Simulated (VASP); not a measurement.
Computed with PBE GGA, VASP's PBE PAW potentials (set 64) (plane waves; VASP).

Gaps are without spin-orbit coupling.

The volume per atom comes out as 29.67 Å^3/atom. The band gap (over mesh and band path) comes out as 0.50 eV and the smallest direct gap (over mesh and band path) is 0.50 eV. The Hill bulk modulus is 45.9 GPa and the Hill shear modulus is 14.8 GPa.

Which relaxed crystal gives these values?
A. YN, Fm-3m (225)
B. GaP, F-43m (216)
C. CdSe, F-43m (216)
D. AlP, F-43m (216)

C, CdSe, F-43m (216)
